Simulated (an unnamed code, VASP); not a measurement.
# Si32HO63 (H_O): VASP beside the unnamed code

Wanted: the spread between two codes on one cell, functional and k mesh. Of the first pair: The structure shown is the start of the unnamed-code relaxation below; VASP solves that cell, so the two are compared at the walk's first step.

Calculated with the unnamed code; plane waves, with VASP 6.6.1 beside it; r2SCAN.

**1. Starting point**

The cell holds 96 atoms: 32 Si, 63 O and 1 H. Its edges and angles: a = 9.926 Å, b = 9.926 Å, c = 11.836 Å, α = 53.4°, β = 53.4°, γ = 73.2°. It derives from SiO2 (SiO2 (P4_2/mnm)). Nearest the centre at fractional (0.528, 0.722, 0.375): H96 at 0.05 Å, Si29 at 1.72 Å, Si12 at 1.77 Å, Si26 at 1.78 Å, O86 at 2.32 Å, O84 at 2.49 Å, O83 at 2.53 Å, O88 at 2.54 Å. The cell carries charge +2.

**2. The unnamed code: relaxation, r2SCAN**

The unnamed code runs on its PAW soft_1 files.

The two programs are compared at the cell with which this relaxation starts, whose forces are those of its first step.

The input, input.yaml:

```yaml
crystal:
  lattice:
    - [0.0, 4.18479536, 2.66840475]
    - [4.18479536, 0.0, 2.66840475]
    - [4.18479536, 4.18479536, 0.0]
  atoms:
    - { symbol: Si, position: [0.0, 0.0, 0.0] }
    - { symbol: Si, position: [0.5, 0.5, 0.5] }
    - { symbol: Si, position: [0.25, 0.25, 0.25] }
    - { symbol: Si, position: [0.75, 0.75, 0.75] }
    - { symbol: O, position: [0.0, 0.0, 0.30610335] }
    - { symbol: O, position: [0.5, 0.5, 0.80610335] }
    - { symbol: O, position: [0.0, 0.0, 0.69389665] }
    - { symbol: O, position: [0.5, 0.5, 0.19389665] }
    - { symbol: O, position: [0.05610335, 0.44389665, 0.75] }
    - { symbol: O, position: [0.55610335, 0.94389665, 0.25] }
    - { symbol: O, position: [0.44389665, 0.05610335, 0.75] }
    - { symbol: O, position: [0.94389665, 0.55610335, 0.25] }
  supercell: [2, 2, 2]
  defects: [{ substitution: { at: 80, symbol: H } }]
total_charge: 2
basis:
  ecutwfc: 500
  xc_grid: 2
hamiltonian:
  xc: r2scan
  pseudopotentials: { kind: paw, paw: { folder: soft_1 } }
kpoints:
  mp_grid: { grid: [1, 1, 1], shift: [0.25, 0.25, 0.25] }
magnetization:
  spin_polarized: true
  initial_magnetization: 1
  spin_locking: { lock_magnetization: hard }
scf:
  occupations: { method: fixed }
  max_iter: 60
output:
  forces: true
  charged_corrections: { epsilon: [3.41, 3.41, 3.58], static_epsilon: [11.6, 11.6, 9.01] }
relax:
  f_tol: 0.02
  max_steps: 80
  random_displacement: { amplitude: 0.05, seed: 787 }
checkpoint:
  write: "../qp2_M1.relax.run"
  compress: false
  write_wavefunctions: true
  write_every: 100000
```

Command:

```sh
> dft run input.yaml --threads 8 --pin off --max-ram 22609MiB --backend cpu --events-out ev --progress --plain --runs-dir out
```

Numbers of over 12 decimals in the logs are rounded to 6 here.

The log of the run:

```text
Warning: This run holds its total moment fixed (magnetization.spin_locking.lock_magnetization: hard) and mixes its density by anderson or broyden (scf.mixing.algorithm, typed or taken by auto). Slabs with a fixed moment have converged under broyden above another state at the same moment, at the default mixing steps and at smaller ones, and under scf.lower_state_search: standard, light or off a state that such a mixer [...]
Engine: dft, aarch64-unknown-linux-gnu
Pseudopotentials: kind: paw
Pseudopotential: Si, paw, valence charge 4, recommended cutoff 500 eV (meta_gga), soft_1/Si.paw
Pseudopotential: O, paw, valence charge 6, recommended cutoff 500 eV (meta_gga), soft_1/O.paw
Pseudopotential: H, paw, valence charge 1, recommended cutoff 500 eV (meta_gga), soft_1/H.paw
Functional definition: r2SCAN
  parameter k0 = 0.174
  parameter k1 = 0.065
  parameter a1 = 4.9479
  exchange = r2scan_x(k0 = k0, k1 = k1, a1 = a1)
  correlation = r2scan_c
Crystal: 96 atoms, lattice volume = 747.688 Å³
Basis set: ecut = 500 eV, 18959 PW (Γ), exchange–correlation on 150×150×180 points (8 copies of the dense FFT grid, shifted against one another)
Bands: 349, of which v1, the nominal top of the filled ones, is band 253 counted from 1 (252 counted from 0)
Symmetry: 1 space group operations
k-points: 1
Non-local potential: Si, projectors of the file, l = 0: 2, l = 1: 2, l = 2: 1
Non-local potential: O, projectors of the file, l = 0: 2, l = 1: 2, l = 2: 1
Non-local potential: H, projectors of the file, l = 0: 2, l = 1: 1
PAW form: soft (Blöchl's): semilocal exchange-correlation on the pseudo side does not see the compensation charge
PAW frozen core: Si, regenerated for the run's functional (the file was generated under x = pbe(κ = 0.804, μ = 0.219515), c = pbe(β = 0.066725))
PAW frozen core: O, regenerated for the run's functional (the file was generated under x = pbe(κ = 0.804, μ = 0.219515), c = pbe(β = 0.066725))
PAW one-centre angular grid: Si, 302 points (default); XC on 160 Gauss nodes
PAW one-centre angular grid: O, 302 points (default); XC on 160 Gauss nodes
PAW one-centre angular grid: H, 302 points (default); XC on 160 Gauss nodes
Initial density: superposition of atomic densities (chi_scale 0.1, normalization cell, long waves kept (reshape's long-wave potential 0.25 eV rms))
Starting moments: Σ|m| = 1 μB on 96 of 96 sites
Initial wavefunctions: pseudopotential atomic-orbital guess
Functional: x = r2scan, c = r2scan; τ floored in thin density (d = 2e-4 eV/Å³)
SCF iter   1: F=—  HF=-56433.346944 eV  |F-HF|=—  |Δ(HF+E_count)|=         —  Δρ=7.70e-2 (↑7.70e-2 ↓7.54e-2)  dr2=1.44e2  dr2_τ=4.45e0  dr2_m=2.27e-2  M=1.000 μB ∫|m|=1.010 μB  β_m=1.20  ethr=3.10e-3  ⟨swp⟩=5.0  Hψ=2262  notcnv=0  defer=186
preconditioner: auto → Resta (q_TF=auto, 2.556 Å⁻¹)  ε∞=3.2  [insulator: Δε(μ)=0.410 eV  Ē_g=20.811 eV  n_scr=200 (ndim 8)  ℏωp=30.5 eV  f_vac=0.000  ε∞_Penn≈3.2]
spin=Collinear: Resta preconditioning applied to the charge; magnetization (m = ρ↑ − ρ↓) channel mixes plain (no charge-response kernel on spin).
SCF iter   2: F=—  HF=-56412.143424 eV  |F-HF|=—  |Δ(HF+E_count)|=    2.12e1  Δρ=4.08e-2 (↑4.08e-2 ↓4.07e-2)  dr2=4.14e1  dr2_τ=4.51e-1  dr2_m=2.87e-4  M=1.000 μB ∫|m|=1.172 μB  β_m=1.20  ethr=3.10e-3  ⟨swp⟩=3.0  Hψ=1218  notcnv=0  defer=189  κ⁻¹=1.0e0(r=1)
SCF iter   3: F=—  HF=-56410.328814 eV  |F-HF|=—  |Δ(HF+E_count)|=    1.81e0  Δρ=1.91e-2 (↑1.91e-2 ↓1.90e-2)  dr2=4.65e0  dr2_τ=9.62e-2  dr2_m=1.34e-4  M=1.000 μB ∫|m|=1.204 μB  β_m=1.20  ethr=3.10e-3  ⟨swp⟩=3.0  Hψ=1024  notcnv=0  defer=189  κ⁻¹=5.3e-2(r=2)
SCF iter   4: F=—  HF=-56411.076120 eV  |F-HF|=—  |Δ(HF+E_count)|=   7.47e-1  Δρ=1.22e-2 (↑1.21e-2 ↓1.22e-2)  dr2=1.50e0  dr2_τ=4.46e-2  dr2_m=1.85e-5  M=1.000 μB ∫|m|=1.198 μB  β_m=1.20  ethr=9.21e-4  ⟨swp⟩=2.0  Hψ=718  notcnv=0  defer=189  κ⁻¹=6.2e-3(r=3)
SCF iter   5: F=—  HF=-56411.416044 eV  |F-HF|=—  |Δ(HF+E_count)|=   3.40e-1  Δρ=1.10e-3 (↑1.08e-3 ↓1.10e-3)  dr2=1.53e-2  dr2_τ=7.56e-4  dr2_m=4.47e-5  M=1.000 μB ∫|m|=1.199 μB  β_m=1.20  ethr=2.96e-4  ⟨swp⟩=2.0  Hψ=896  notcnv=0  defer=189  κ⁻¹=4.4e-5(r=4)
SCF iter   6: F=—  HF=-56411.420383 eV  |F-HF|=—  |Δ(HF+E_count)|=   4.34e-3  Δρ=6.56e-4 (↑6.56e-4 ↓6.50e-4)  dr2=5.15e-3  dr2_τ=2.40e-4  dr2_m=7.26e-6  M=1.000 μB ∫|m|=1.201 μB  β_m=1.20  ethr=3.03e-6  ⟨swp⟩=2.0  Hψ=1020  notcnv=0  defer=189  κ⁻¹=2.5e-5(r=5)
[...]
--- Relaxed structure (8 steps of the walk, 8 accepted, 0 SCFs on fresh bases) ---
  F+E_penalty+E_count = -56415.92910299 eV   max|allowed force component| = 9.194e-3 eV/Å
  atoms:
    - { symbol: Si, position: [0.00037726, 0.000692208, -0.00121529] }
    - { symbol: Si, position: [0.247997, 0.255257, 0.247683] }
    - { symbol: Si, position: [0.123947, 0.125795, 0.124457] }
    - { symbol: Si, position: [0.374017, 0.375398, 0.374893] }
    - { symbol: O, position: [-0.000655596, 0.0001618, 0.152423] }
    - { symbol: O, position: [0.248800, 0.251200, 0.402240] }
    - { symbol: O, position: [-0.00147654, 0.000916523, 0.346741] }
    - { symbol: O, position: [0.248695, 0.251141, 0.096546] }
    - { symbol: O, position: [0.025965, 0.223742, 0.374498] }
    - { symbol: O, position: [0.278618, 0.473605, 0.123232] }
    - { symbol: O, position: [0.215809, 0.033909, 0.374491] }
    - { symbol: O, position: [0.470713, 0.276870, 0.125485] }
    - { symbol: Si, position: [-0.00553064, 0.00169707, 0.501307] }
    - { symbol: Si, position: [0.249018, 0.249339, 0.750203] }
    - { symbol: Si, position: [0.123922, 0.125775, 0.624525] }
    - { symbol: Si, position: [0.373994, 0.375358, 0.874447] }
    - { symbol: O, position: [-0.00142009, 0.00102022, 0.652439] }
    - { symbol: O, position: [0.249557, 0.250426, 0.902175] }
    - { symbol: O, position: [-0.000703744, 0.000162523, 0.846810] }
    - { symbol: O, position: [0.249558, 0.250377, 0.596555] }
    - { symbol: O, position: [0.027544, 0.222181, 0.874488] }
    - { symbol: O, position: [0.280450, 0.472403, 0.622848] }
    - { symbol: O, position: [0.221702, 0.028026, 0.874487] }
    - { symbol: O, position: [0.471738, 0.275081, 0.625922] }
    - { symbol: Si, position: [-0.000259174, 0.500474, -0.000948149] }
    - { symbol: Si, position: [0.250249, 0.750504, 0.247839] }
    - { symbol: Si, position: [0.125951, 0.624680, 0.124005] }
    - { symbol: Si, position: [0.356887, 0.892830, 0.374496] }
    - { symbol: O, position: [5.693629911596165e-5, 0.500514, 0.152069] }
    - { symbol: O, position: [0.254979, 0.751614, 0.400490] }
    - { symbol: O, position: [9.613859111551326e-5, 0.500430, 0.346089] }
    - { symbol: O, position: [0.250325, 0.750013, 0.096086] }
    - { symbol: O, position: [0.027945, 0.722749, 0.374187] }
    - { symbol: O, position: [0.277396, 0.972300, 0.124817] }
    - { symbol: O, position: [0.222092, 0.528982, 0.374601] }
    - { symbol: O, position: [0.471801, 0.777849, 0.124008] }
    - { symbol: Si, position: [-0.000301126, 0.500400, 0.499448] }
    - { symbol: Si, position: [0.250257, 0.750466, 0.750095] }
    - { symbol: Si, position: [0.126920, 0.624070, 0.623877] }
    - { symbol: Si, position: [0.375239, 0.874488, 0.874487] }
[...]
- { symbol: Si, position: [0.499265, -0.00053076, -0.00110973] }
    - { symbol: Si, position: [0.749317, 0.250030, 0.249531] }
    - { symbol: Si, position: [0.625645, 0.122820, 0.125097] }
    - { symbol: Si, position: [0.876178, 0.373540, 0.374490] }
[...]
- { symbol: Si, position: [0.499224, -0.000519333, 0.501130] }
    - { symbol: Si, position: [0.749240, 0.249989, 0.749924] }
    - { symbol: Si, position: [0.625048, 0.123757, 0.624982] }
    - { symbol: Si, position: [0.874925, 0.374799, 0.874488] }
[...]
- { symbol: Si, position: [0.500937, 0.499343, -0.000835239] }
    - { symbol: Si, position: [0.758304, 0.746675, 0.246824] }
    - { symbol: Si, position: [0.624819, 0.624926, 0.124530] }
    - { symbol: Si, position: [0.874326, 0.875706, 0.374083] }
[...]
- { symbol: H, position: [0.538214, 0.711527, 0.374465] }
[...]
- { symbol: Si, position: [0.503062, 0.491379, 0.502167] }
    - { symbol: Si, position: [0.750392, 0.748767, 0.749816] }
    - { symbol: Si, position: [0.624795, 0.624903, 0.624448] }
    - { symbol: Si, position: [0.874366, 0.875726, 0.874535] }
    - { symbol: O, position: [0.500329, 0.502597, 0.648691] }
    - { symbol: O, position: [0.750129, 0.749891, 0.903206] }
    - { symbol: O, position: [0.499831, 0.499595, 0.845775] }
    - { symbol: O, position: [0.750150, 0.749876, 0.595496] }
    - { symbol: O, position: [0.528665, 0.721070, 0.874483] }
    - { symbol: O, position: [0.776126, 0.971085, 0.625751] }
    - { symbol: O, position: [0.722396, 0.527329, 0.874488] }
    - { symbol: O, position: [0.972853, 0.778992, 0.623504] }
```

Run time: 3.2 min. Hardware: 8 threads of Arm Neoverse V2, shared host; peak memory 4.2 GiB.

**3. VASP: single point, r2SCAN, start cell, pair 1**

The same cell, functional and mesh now go to VASP, with its own data sets.

Lines of VASP's logs that name or quote its potential files are left out.

The input, INCAR:

```
SYSTEM = Si32HO63
PREC = Accurate
ENCUT = 580
EDIFF = 1E-06
NELM = 200
ISMEAR = 0
SIGMA = 0.01
LREAL = Auto
ALGO = Normal
METAGGA = R2SCAN
LASPH = .TRUE.
NELECT = 505
NBANDS = 319
ISPIN = 2
MAGMOM = -0 -0 -0 -0 -0 -0 -0 -0 -0 -0 -0 -0 -0 -0 -0 -0 -0 -0 -0 -0 -0 -0 -0 -0 -0 -0 -0 -0 -0 -0 -0 -0 0.02 0.02 0.02 0.01 0.01 0.02 0.01 0.02 0.01 0.02 0.02 0.02 0.02 0.01 0.02 0.01 0.01 0.01 0.02 0.02 0.02 0.01 0.02 0.02 0.02 0.02 0.02 0.01 0.01 0.01 0.01 0.02 0.01 0.02 0.01 0.02 0.02 0.02 0.02 0.02 0.02 0.02 0.02 0.01 0.01 0.02 0.01 0.02 0.02 0.01 0.01 0.01 0.01 0.01 0.01 0.01 0.02 0.02 0.02 0.02 0.02 0.02 0.02 0
LORBIT = 11
LWAVE = .FALSE.
LCHARG = .FALSE.
ISIF = 2
ISYM = 0
NUPDOWN = 1
GGA_COMPAT = .FALSE.
LMIXTAU = .TRUE.
```

The input, POSCAR:

```
Si32HO63
1.0
    0.0000000000      8.3695907132      5.3368094992
    8.3695907132      0.0000000000      5.3368094992
    8.3695907132      8.3695907132      0.0000000000
Si O H
32 63 1
Direct
    0.0048255322      0.0013287065      0.9942605640
    0.2452187388      0.2457088464      0.2535109056
[... 1 atom line left out ...]
    0.3734357019      0.3783484869      0.3774490445
[... 1 atom line left out ...]
    0.2514405892      0.2452713508      0.7491678380
[... 1 atom line left out ...]
    0.3765024985      0.3696464882      0.8751710133
[... 1 atom line left out ...]
    0.2441214841      0.7512153367      0.2532496710
[... 1 atom line left out ...]
    0.3812370632      0.8747369417      0.3718514947
[... 1 atom line left out ...]
    0.2472245406      0.7477778106      0.7489364767
    0.1192839415      0.6268195123      0.6261988681
[... 1 atom line left out ...]
    0.5015950960      0.9941087511      0.0024324179
[... 1 atom line left out ...]
    0.6271144509      0.1205410538      0.1286062547
    0.8710660248      0.3773933780      0.3784819350
    0.5050776282      0.0038371083      0.4966843799
[... 4 atom lines left out ...]
    0.7527315030      0.7550667426      0.2481302222
    0.6275374981      0.6279978552      0.1188319737
    0.8798668408      0.8784003414      0.3690190794
    0.4989475537      0.5053671030      0.4997810922
[... 1 atom line left out ...]
    0.6256590208      0.6191877366      0.6261707710
    0.8766192440      0.8733841993      0.8710959671
[... 6 atom lines left out ...]
    0.2243356110      0.0331041572      0.3734747446
[... 6 atom lines left out ...]
    0.2827668133      0.4748493243      0.6189052348
[... 1 atom line left out ...]
    0.4665591389      0.2782559047      0.6297273241
[... 1 atom line left out ...]
    0.2483990851      0.7539278672      0.3988712757
[... 3 atom lines left out ...]
    0.2798230362      0.9780918286      0.1204681028
    0.2219668759      0.5320769026      0.3697367294
    0.4762474885      0.7778225698      0.1199071110
[... 3 atom lines left out ...]
    0.2448519369      0.7492682393      0.5974510193
[... 1 atom line left out ...]
    0.2842070604      0.9736583367      0.6204950045
    0.2228439244      0.5237572051      0.8737394468
    0.4703842418      0.7718122430      0.6288824148
    0.5003207355      0.0004376297      0.1484624830
[... 1 atom line left out ...]
    0.4992637734      0.0056532563      0.3428396510
[... 2 atom lines left out ...]
    0.7725926088      0.4690198192      0.1278002848
    0.7264546337      0.0241863626      0.3751691273
[... 4 atom lines left out ...]
    0.7517632286      0.2562013616      0.5928107638
[... 1 atom line left out ...]
    0.7754600141      0.4706601633      0.6231505514
    0.7263798663      0.0276476104      0.8700365486
[... 2 atom lines left out ...]
    0.7539151370      0.7553227327      0.3984096696
    0.5037908925      0.5035577867      0.3406562546
    0.7446656355      0.7461089558      0.1017071732
    0.7841808142      0.9725776014      0.1226190832
    0.7274007997      0.5287504646      0.3698024345
    0.9686011336      0.7737962672      0.1263747516
    0.4946560640      0.5007103625      0.6574459121
[... 1 atom line left out ...]
    0.5034069560      0.5055930844      0.8420209611
[... 5 atom lines left out ...]
    0.5316634880      0.7216229561      0.3699255214
```

The input, KPOINTS:

```
Points of the shifted mesh
1
Reciprocal
 0.2500000000  0.2500000000  0.2500000000 1
```

The projector-augmented-wave data sets are Si, O and H (PBE family, release 64).

Command:

```sh
> export OMP_NUM_THREADS=3
> mpirun -np 1 vasp_std
```

The log of the run:

```text
[banner, memory and clock lines left out]
running    1 mpi-ranks, on    1 nodes
[...]
Offloading initialized ...    1 GPUs detected
[...]
|                                                                             |
|               ----> ADVICE to this user running VASP <----                  |
|                                                                             |
|     You enforced a specific xc type in the INCAR file but a different       |
|     [... a line on the potential file left out ...]
|     I HOPE YOU KNOW WHAT YOU ARE DOING!                                     |
|                                                                             |

 LDA part: xc-table for (None), standard interpolation
 POSCAR, INCAR and KPOINTS ok, starting setup
[...]
entering main loop
       N       E                     dE             d eps       ncg     rms          rms(c)
DAV:   1     0.277895517101E+04    0.27790E+04   -0.31019E+05  1276   0.174E+03
DAV:   2    -0.967668217574E+03   -0.37466E+04   -0.36604E+04  1498   0.373E+02
DAV:   3    -0.116368200530E+04   -0.19601E+03   -0.19459E+03  1544   0.859E+01
DAV:   4    -0.116611439895E+04   -0.24324E+01   -0.24226E+01  1512   0.105E+01
DAV:   5    -0.116615050697E+04   -0.36108E-01   -0.36042E-01  1496   0.116E+00BRMIX: very serious problems
 the old and the new charge density differ
 old charge density:   507.00000 new  505.00000
    0.710E+01
DAV:   6    -0.941956273407E+03    0.22419E+03   -0.16302E+02  1448   0.225E+01    0.391E+01
DAV:   7    -0.944821910642E+03   -0.28656E+01   -0.29072E+01  1480   0.105E+01    0.141E+01
DAV:   8    -0.945528534304E+03   -0.70662E+00   -0.25208E+00  1464   0.349E+00    0.461E+00
DAV:   9    -0.945622822832E+03   -0.94289E-01   -0.66591E-01  1480   0.169E+00    0.134E+00
[...]
DAV:  15    -0.945623113950E+03    0.15306E-05   -0.98294E-06  1472   0.812E-03    0.156E-02
DAV:  16    -0.945623115203E+03   -0.12524E-05   -0.45855E-06  1104   0.472E-03    0.532E-03
DAV:  17    -0.945623115219E+03   -0.16026E-07   -0.51840E-07   776   0.211E-03
   1 F= -.94562312E+03 E0= -.94562312E+03  d E =-.561722E-26  mag=     1.0000
```

Hardware: 1 × NVIDIA H100 80GB HBM3 (shared with other runs) with 1 MPI rank × 3 threads of AMD EPYC 7R13 (Zen 3), shared host.

Parts of OUTCAR (step 3):

```text
  Total      -24.3495635    -22.4627181    -15.2424563     -1.7490772      0.2585819      0.5435953
  in kB      -52.1773027    -48.1340885    -32.6621977     -3.7479986      0.5541006      1.1648397
  external PRESSURE =     -44.3245297 kB  Pullay stress =       0.0000000 kB

 POSITION                                       TOTAL-FORCE (eV/Angst)
 -----------------------------------------------------------------------------------
      8.33267      8.36194      0.03284         0.051339      0.950779     -1.309263
      4.17827      4.17416      2.61999         0.749678     -0.052961      2.033746
      2.05754      2.10801      1.30193         0.966401     -0.618726      1.203559
      6.32572      6.28460      4.01213        -1.530665     -1.320440      0.123244
      4.23346     12.54470      5.34295        -1.102946     -0.485906     -0.289784
      8.32305      8.37468      2.65086         1.277209      0.005289      0.608807
      6.32564      6.28952      1.33519        -2.170247     -1.013022      0.618674
     10.41861     10.47600      3.98206         1.490963      0.651628     -0.161055
      4.23169      8.38256      8.01674        -1.477985      0.703281     -1.760565
      8.40696      4.16279      5.31192        -1.427978     -0.765515      1.304179
      6.22997      2.09040      3.98629         0.746978      0.867311      0.942168
[...]
7.52052      9.18314      6.70384         3.161579     -2.390725     -0.877024
      7.53406      9.16450      9.29884         0.057826     -0.165799      1.429667
[...]
-----------------------------------------------------------------------------------
    total drift:                                0.010302      0.008184     -0.007631

  FREE ENERGIE OF THE ION-ELECTRON SYSTEM (eV)
  ---------------------------------------------------
  free  energy   TOTEN  =      -945.6231152186 eV

  energy  without entropy=     -945.6231152186  energy(sigma->0) =     -945.62311522

 magnetization (x)
# of ion       s       p       d       tot
------------------------------------------
    1       -0.000  -0.000   0.000  -0.001
    2       -0.001  -0.001   0.000  -0.002
    3       -0.001  -0.001   0.000  -0.002
    4       -0.000  -0.001   0.000  -0.001
    5       -0.000  -0.001   0.000  -0.001
    6       -0.000  -0.001   0.000  -0.001
    7       -0.000  -0.001   0.000  -0.001
    8       -0.001  -0.001   0.000  -0.002
    9       -0.000  -0.001   0.000  -0.001
   10       -0.000  -0.001   0.000  -0.001
   11       -0.001  -0.001   0.000  -0.002
   12       -0.000  -0.000   0.000  -0.001
   13       -0.000  -0.001   0.000  -0.001
[...]
--------------------------------------------------
tot          0.006   0.930   0.000   0.936

[... 3 further parts left out ...]
[key lines of the parts left out:]
E-fermi :   7.4189
```

The cell is charged against a uniform background. The PAW data sets were made with PBE, which is usual practice but a small mismatch for other functionals.

[end of part 1 of 2]

[Lines on the potential files, build, host, timing and source positions are cut from VASP's logs without a mark.]

[Logs are printed without paths, hosts, clocks, repeated set-up lines and the standing remarks that a program may print on its own settings, such as how far it seeks lower states.]

[Hosts, paths, dates, database ids (printed as entryN), source tags and the programs' standing remarks are cut or masked in the printed files.]

[VASP runs that did not converge can be left out without a line of their own.]
